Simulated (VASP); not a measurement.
All values below come from PBE GGA with D3 dispersion (Becke-Johnson damping), VASP's PBE PAW potentials (set 64) (plane waves; VASP).

Input for VASP

**INCAR**
```
! general
SYSTEM =MoSe2
PREC   =Accurate
ENCUT  =480
LREAL  =.False.
LASPH  =.True.

! electronic loop
EDIFF  =1E-6
NELM   =100
ALGO   =Normal
LMAXMIX=4

! smearing
ISMEAR =0
SIGMA  =0.05

! functional
GGA    =PE
IVDW   =12

! ions
IBRION =2
NSW    =60
ISIF   =3
EDIFFG =-0.01

! output
LWAVE  =.False.
LCHARG =.False.
```

**KPOINTS**
```
Automatic mesh
0
Gamma
8 8 2
0 0 0
```

### POSCAR
```
MoSe2
1
    3.2900000000     0.0000000000     0.0000000000
   -1.6450000000     2.8492240000     0.0000000000
    0.0000000000     0.0000000000    12.9300000000
Mo Se
2 4
Direct
  0.6666670000   0.3333330000   0.7500000000
  0.3333330000   0.6666670000   0.2500000000
  0.6666670000   0.3333330000   0.3790000000
  0.3333330000   0.6666670000   0.8790000000
  0.3333330000   0.6666670000   0.6210000000
  0.6666670000   0.3333330000   0.1210000000
```

POTCAR, in this order: Mo_sv Se (PBE.64 set). Program: vasp_std.

Question: What will the output report for the number of irreducible k-points (NKPTS), largest plane-wave count, number of space-group operations, FFT grid (NGX, NGY, NGZ)?

Answer: 
- number of irreducible k-points (NKPTS): 20
- largest plane-wave count: 2920
- number of space-group operations: 24
- FFT grid (NGX, NGY, NGZ): 24 × 24 × 96

The compound is MoSe2 in the 2H layered structure. This run relaxes it. Symmetry was kept, so distortions that lower it aren't found.
